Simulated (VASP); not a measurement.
# A VASP 6.6.1 single-point calculation on HgTe

INCAR

```
GGA = PE
NSW = 0
ISIF = 2
LREAL = .FALSE.
NBANDS = 16
EDIFF = 1E-7
LASPH = .TRUE.
LWAVE = .FALSE.
ISMEAR = -1
ENCUT = 520
SIGMA = 0.02
PREC = Accurate
NELM = 76
IBRION = -1
LCHARG = .FALSE.
```

KPOINTS

```
KPOINTS created by Atomic Simulation Environment
0
Gamma
3 3 3
0 0 0
```

POSCAR

```
Hg Te
 1.0000000000000000
     0.0000000000000000    6.2777599999999998    6.2777599999999998
     6.2777599999999998    0.0000000000000000    6.2777599999999998
     6.2777599999999998    6.2777599999999998    0.0000000000000000
 Hg  Te
   1   1
Cartesian
  0.0000000000000000  0.0000000000000000  0.0000000000000000
  3.1388799999999999  3.1388799999999999  3.1388799999999999
```

The recommended PBE PAW datasets give the neutral cell 18 valence electrons.

Command

```
mpirun -np 1 vasp_std
```

Question: How does this run end, and what does it give?

Answer: It converged. Results: gap between bands v and c on the k mesh 0.00 eV; least direct gap on the k mesh 0.00 eV; pressure -0.1 GPa. Band v is the last that the valence electrons fill when counted band by band, and c is the next.

OSZICAR

```
N       E                     dE             d eps       ncg     rms          rms(c)
DAV:   1     0.113468679212E+03    0.11347E+03   -0.47374E+03   128   0.732E+02
DAV:   2     0.109350395985E+02   -0.10253E+03   -0.92996E+02   184   0.136E+02
DAV:   3     0.138792266466E-02   -0.10934E+02   -0.10842E+02   136   0.556E+01
DAV:   4    -0.143161042142E+00   -0.14455E+00   -0.14334E+00   208   0.677E+00
DAV:   5    -0.143740074428E+00   -0.57903E-03   -0.57891E-03   176   0.406E-01    0.977E-02
DAV:   6    -0.143139037725E+00    0.60104E-03   -0.69968E-04   200   0.156E-01    0.929E-02
DAV:   7    -0.142797840006E+00    0.34120E-03   -0.24311E-04   144   0.646E-02    0.346E-02
DAV:   8    -0.142719933280E+00    0.77907E-04   -0.70258E-05   136   0.537E-02    0.168E-02
DAV:   9    -0.142727930182E+00   -0.79969E-05   -0.62810E-06   176   0.125E-02    0.106E-02
DAV:  10    -0.142745969059E+00   -0.18039E-04   -0.85944E-06   128   0.144E-02    0.226E-03
DAV:  11    -0.142753891443E+00   -0.79224E-05   -0.68344E-07   136   0.276E-03    0.137E-03
DAV:  12    -0.142763432082E+00   -0.95406E-05   -0.15850E-06   128   0.358E-03    0.730E-04
DAV:  13    -0.142764396220E+00   -0.96414E-06   -0.74666E-08   112   0.125E-03    0.526E-04
DAV:  14    -0.142764983147E+00   -0.58693E-06   -0.13797E-07   128   0.124E-03    0.225E-04
DAV:  15    -0.142765017430E+00   -0.34282E-07   -0.41634E-09   128   0.335E-04
   1 F= -.14276502E+00 E0= -.10704020E+00  d E =-.714496E-01
```

Standard output (part)

```
POSCAR found type information on POSCAR HgTe
 POSCAR found :  2 types and       2 ions
 LDA part: xc-table for (Slater+PW92), standard interpolation
 POSCAR, INCAR and KPOINTS ok, starting setup
 WAVECAR not read
 entering main loop
```

These settings aren't sound, so the numbers aren't properties of the crystal.

The fault: cell typed in bohr.

On sound settings PBE gives a gap of 0.00 eV on its mesh and a pressure of 0.2 GPa for the intended cell.

Cost: the VASP run behind this (2 atoms in its input) took 51 s of wall time on one MPI rank of Intel Xeon Platinum 8488C. The host was shared with other jobs, which can slow a run.
